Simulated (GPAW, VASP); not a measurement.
An input for GPAW (PBE, GPAW PAW datasets PBE (gpaw-data 1.0.1)):

```
from ase import Atoms
from ase.units import GPa
from gpaw import GPAW

atoms = Atoms(['Ge', 'Ge', 'Ge', 'Ge', 'S', 'S', 'S', 'S'],
              cell=[[10.565135, 0.000000, 0.000000],
                    [0.000000, 3.531077, 0.000000],
                    [0.000000, 0.000000, 4.432667]],
              scaled_positions=[[0.872250, 0.250000, 0.366890],
                                [0.127750, 0.750000, 0.633110],
                                [0.627750, 0.750000, 0.866890],
                                [0.372250, 0.250000, 0.133110],
                                [0.654830, 0.250000, 0.514790],
                                [0.345170, 0.750000, 0.485210],
                                [0.845170, 0.750000, 0.014790],
                                [0.154830, 0.250000, 0.985210]],
              pbc=True)

calc = GPAW(mode={'name': 'pw', 'ecut': 550},
            xc='PBE',
            kpts={'size': (2, 4, 3), 'gamma': True},
            occupations={'name': 'fixed-uniform'},
            nbands=-6,
            convergence={'forces': 0.001, 'bands': -4},
            symmetry={'symmorphic': False, 'tolerance': 0.0005},
            maxiter=120)

atoms.calc = calc

energy = atoms.get_potential_energy()
print('Energy (eV):', round(energy, 6))
forces = atoms.get_forces()
print('Forces (eV/Ang):')
print(forces.round(5))
stress = atoms.get_stress()
print('Stress (GPa, Voigt):', (stress / GPa).round(4))
```

### Question
Write the VASP files for the same calculation.

### Answer
One set of files that does it:

**POSCAR**
```
GeS
1.0
 10.5651350000   0.0000000000   0.0000000000
  0.0000000000   3.5310770000   0.0000000000
  0.0000000000   0.0000000000   4.4326670000
Ge S
4 4
Direct
  0.8722500000   0.2500000000   0.3668900000
  0.1277500000   0.7500000000   0.6331100000
  0.6277500000   0.7500000000   0.8668900000
  0.3722500000   0.2500000000   0.1331100000
  0.6548300000   0.2500000000   0.5147900000
  0.3451700000   0.7500000000   0.4852100000
  0.8451700000   0.7500000000   0.0147900000
  0.1548300000   0.2500000000   0.9852100000
```

### INCAR
```
SYSTEM = GeS
PREC = Accurate
ENCUT = 300
EDIFF = 1E-6
NELM = 100
ALGO = Normal
LREAL = .FALSE.
LASPH = .TRUE.
ISMEAR = 0
SIGMA = 0.01
GGA = PE
LMAXMIX = 4
LWAVE = .FALSE.
LCHARG = .FALSE.
ISIF = 2
```

**KPOINTS**
```
Automatic mesh
0
Gamma
2 4 3
0 0 0
```

POTCAR, in this order: Ge_d S (PBE.64 set). Program: vasp_std.

The two runs describe the same crystal, functional and task. Each code takes its own potentials, basis and convergence tests.

Fixed occupations appear in VASP as a very narrow Gaussian smearing.

The structure comes from a computed database's GeS entry, a phase known from measurement. The cell was not relaxed at this level, and its volume differs by -5.9 % from the start's.
